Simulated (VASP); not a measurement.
Consider the following.

```
CELL_PARAMETERS angstrom
     -1.86786     1.86786     1.86786
      1.86786    -1.86786     1.86786
      1.86786     1.86786    -1.86786
ATOMIC_POSITIONS crystal
  Cs 0.00000 0.00000 0.00000
```

Computed with PBE GGA, VASP's PBE PAW potentials (set 64) (plane waves; VASP). Numerical set-up: 500 eV cut-off, 14×14×14 Γ-centred mesh, first-order Methfessel-Paxton smearing of 0.10 eV, potentials Cs_sv.

Problem. The ions, cell shape and volume at an external pressure of 30.0 GPa are relaxed. What does this cell relax into?

Solution. 
```
CELL_PARAMETERS angstrom
     -1.86892     1.86892     1.86892
      1.86892    -1.86892     1.86892
      1.86892     1.86892    -1.86892
ATOMIC_POSITIONS crystal
  Cs 0.00000 0.00000 0.00000
```
Space group Im-3m (229), at a tolerance of 0.03 Å.

Problem. How do energy and volume change from the first to the last step?

Solution. The energy (σ→0) changes by -8.4 meV/atom and the volume by +0.2 %, in 3 ionic steps.

The crystal is Cs in the bcc structure, which is hypothetical at this pressure: real caesium leaves bcc for other phases at far lower pressures. This run relaxes it under an external pressure of 30 GPa. Symmetry was kept, so distortions that lower it aren't found.
